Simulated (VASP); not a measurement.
Output of a VASP run:

OUTCAR:
```
 ion  position               nearest neighbor table
   1  0.000  0.000  0.000-   2 2.26   2 2.26   2 2.26   2 2.26   2 2.26   2 2.26
   2  0.500  0.500  0.500-   1 2.26   1 2.26   1 2.26   1 2.26   1 2.26   1 2.26
  LATTYP: Found a face centered cubic cell.
 ALAT       =     4.5284148246
 Subroutine PRICEL returns:
 Original cell was already a primitive cell.
 Subroutine GETGRP returns: Found 48 space group operations
The static configuration has the point symmetry O_h .
The dynamic configuration has the point symmetry O_h .
 Subroutine INISYM returns: Found 48 space group operations
 Subroutine IBZKPT returns following result:
 Found    145 irreducible k-points:

 Following reciprocal coordinates:
            Coordinates               Weight
  0.000000  0.000000  0.000000      1.000000
  0.062500  0.000000  0.000000      8.000000
  0.125000  0.000000  0.000000      8.000000
  0.187500  0.000000  0.000000      8.000000
  0.250000  0.000000  0.000000      8.000000
  0.312500  0.000000  0.000000      8.000000
  0.375000  0.000000  0.000000      8.000000
  0.437500  0.000000  0.000000      8.000000
  0.500000  0.000000  0.000000      4.000000
  0.062500  0.062500  0.000000      6.000000
  0.125000  0.062500  0.000000     24.000000
  0.187500  0.062500  0.000000     24.000000
  0.250000  0.062500  0.000000     24.000000
  0.312500  0.062500  0.000000     24.000000
  0.375000  0.062500  0.000000     24.000000
  0.437500  0.062500  0.000000     24.000000
  0.500000  0.062500  0.000000     24.000000
 -0.437500  0.062500  0.000000     24.000000
 -0.375000  0.062500  0.000000     24.000000
 -0.312500  0.062500  0.000000     24.000000
 -0.250000  0.062500  0.000000     24.000000
 -0.187500  0.062500  0.000000     24.000000
 -0.125000  0.062500  0.000000     24.000000
 -0.062500  0.062500  0.000000     12.000000
  0.125000  0.125000  0.000000      6.000000
  0.187500  0.125000  0.000000     24.000000
  0.250000  0.125000  0.000000     24.000000
  0.312500  0.125000  0.000000     24.000000
  0.375000  0.125000  0.000000     24.000000
  0.437500  0.125000  0.000000     24.000000
  0.500000  0.125000  0.000000     24.000000
 -0.437500  0.125000  0.000000     24.000000
 -0.375000  0.125000  0.000000     24.000000
 -0.312500  0.125000  0.000000     24.000000
 -0.250000  0.125000  0.000000     24.000000
 -0.187500  0.125000  0.000000     24.000000
 -0.125000  0.125000  0.000000     12.000000
  0.187500  0.187500  0.000000      6.000000
  0.250000  0.187500  0.000000     24.000000
  0.312500  0.187500  0.000000     24.000000
   k-points           NKPTS =    145   k-points in BZ     NKDIM =    145   number of bands    NBANDS=     12
   number of dos      NEDOS =    601   number of ions     NIONS =      2
   total plane-waves  NPLWV =  13824
   dimension x,y,z NGX =    24 NGY =   24 NGZ =   24
   dimension x,y,z NGXF=    48 NGYF=   48 NGZF=   48
   ions per type =               1   1
   PREC   = accura    normal or accurate (medium, high low for compatibility)
   ISTART =      0    job   : 0-new  1-cont  2-samecut
   ICHARG =      2    charge: 1-file 2-atom 10-const
   ISPIN  =      1    spin polarized calculation?
   LNONCOLLINEAR =      F non collinear calculations
   LSORBIT =      F    spin-orbit coupling
   INIWAV =      1    electr: 0-lowe 1-rand  2-diag
   ENCUT  =  520.0 eV  38.22 Ry    6.18 a.u.   5.95  5.95  5.95*2*pi/ulx,y,z
   NELM   =    100;   NELMIN=  2; NELMDL= -5     # of ELM steps
   EDIFF  = 0.1E-06   stopping-criterion for ELM
   LREAL  =      F    real-space projection
   NLSPLINE    = F    spline interpolate recip. space projectors
   LMAXMIX     =    4 max onsite mixed and CHGCAR
   VOSKOWN=      0    Vosko Wilk Nusair interpolation
   EDIFFG = 0.1E-05   stopping-criterion for IOM
   NSW    =      0    number of steps for IOM
   NBLOCK =      1;   KBLOCK =      1    inner block; outer block
   IBRION =     -1    ionic relax: 0-MD 1-quasi-New 2-CG
...
```

OSZICAR:
```
       N       E                     dE             d eps       ncg     rms          rms(c)
DAV:   1     0.131685200701E+03    0.13169E+03   -0.96017E+03  3480   0.141E+03
DAV:   2    -0.188233027526E+02   -0.15051E+03   -0.14291E+03  4096   0.371E+02
DAV:   3    -0.255864256152E+02   -0.67631E+01   -0.66856E+01  4824   0.741E+01
DAV:   4    -0.258424466907E+02   -0.25602E+00   -0.25577E+00  4656   0.133E+01
DAV:   5    -0.258482664801E+02   -0.58198E-02   -0.58249E-02  4788   0.178E+00    0.243E+01
DAV:   6    -0.225648001966E+02    0.32835E+01   -0.17521E+01  4052   0.338E+01    0.106E+01
DAV:   7    -0.224505505563E+02    0.11425E+00   -0.10867E+00  4580   0.854E+00    0.709E+00
DAV:   8    -0.224224756399E+02    0.28075E-01   -0.17584E-01  3988   0.383E+00    0.868E-01
DAV:   9    -0.224192947016E+02    0.31809E-02   -0.37955E-02  4484   0.133E+00    0.393E-01
DAV:  10    -0.224189954944E+02    0.29921E-03   -0.47811E-03  3984   0.743E-01    0.224E-01
DAV:  11    -0.224189650268E+02    0.30468E-04   -0.39462E-04  4088   0.240E-01    0.417E-02
DAV:  12    -0.224189553973E+02    0.96295E-05   -0.14472E-05  4512   0.411E-02    0.759E-03
DAV:  13    -0.224189536850E+02    0.17123E-05   -0.20517E-06  4048   0.152E-02    0.712E-04
DAV:  14    -0.224189539603E+02   -0.27523E-06   -0.70585E-08  2416   0.260E-03    0.350E-04
DAV:  15    -0.224189537985E+02    0.16177E-06   -0.19788E-08  2036   0.118E-03    0.158E-04
DAV:  16    -0.224189538028E+02   -0.42721E-08   -0.64012E-09  1896   0.587E-04
   1 F= -.22418954E+02 E0= -.22418954E+02  d E =0.000000E+00
```

File OUTCAR:
```
------------------------ aborting loop because EDIFF is reached ----------------------------------------
  FORCE on cell =-STRESS in cart. coord.  units (eV):
  Direction    XX          YY          ZZ          XY          YZ          ZX
  --------------------------------------------------------------------------------------
  Total        0.0073185      0.0073185      0.0073185      0.0000000     -0.0000000     -0.0000000
  in kB        0.5050737      0.5050737      0.5050737      0.0000000     -0.0000000     -0.0000000
  external PRESSURE =       0.5050737 kB  Pullay stress =       0.0000000 kB
  volume of cell :       23.22
      direct lattice vectors                 reciprocal lattice vectors
     0.000000000  2.264207412  2.264207412    -0.220827826  0.220827826  0.220827826
     2.264207412  0.000000000  2.264207412     0.220827826 -0.220827826  0.220827826
     2.264207412  2.264207412  0.000000000     0.220827826  0.220827826 -0.220827826
  FREE ENERGIE OF THE ION-ELECTRON SYSTEM (eV)
  ---------------------------------------------------
  free  energy   TOTEN  =       -22.4189538028 eV

  energy  without entropy=      -22.4189538028  energy(sigma->0) =      -22.41895380

 total charge

# of ion       s       p       d       tot
------------------------------------------
    1        2.171   6.043   1.739   9.952
    2        1.231   2.471   0.000   3.702
--------------------------------------------------
tot          3.402   8.514   1.739  13.655
```
(Selected blocks of OUTCAR.)

POSCAR:
```
ZrN
1
    0.0000000000     2.2642074123     2.2642074123
    2.2642074123     0.0000000000     2.2642074123
    2.2642074123     2.2642074123     0.0000000000
Zr N
1 1
Direct
  0.0000000000   0.0000000000   0.0000000000
  0.5000000000   0.5000000000   0.5000000000
```

### Question
Reconstruct the remaining input files.

### Answer
This is not unique; one that fits is the input of the run itself, LDA (Ceperley-Alder, Perdew-Zunger), plane waves, VASP's LDA PAW potentials (set 64).

**KPOINTS**
```
Automatic
0
G
16 16 16
```

INCAR:
```
ALGO  =  Normal
EDIFF  =  1E-7
ENCUT  =  520
ISIF  =  2
ISMEAR  =  -5
LASPH  =  .TRUE.
LCHARG  =  .TRUE.
LMAXMIX  =  4
LORBIT  =  11
LREAL  =  .FALSE.
LWAVE  =  .FALSE.
NEDOS  =  601
NELM  =  100
PREC  =  Accurate
SYSTEM  =  ZrN
```

POTCAR, in this order: Zr_sv N (LDA.64 set). Program: vasp_std.

For a metal the tetrahedron method with Blöchl corrections gives inexact stress and forces.

The compound is ZrN in the rock salt structure. It was relaxed first. The electron count is odd and the run is not spin-polarised, which forces a metal.
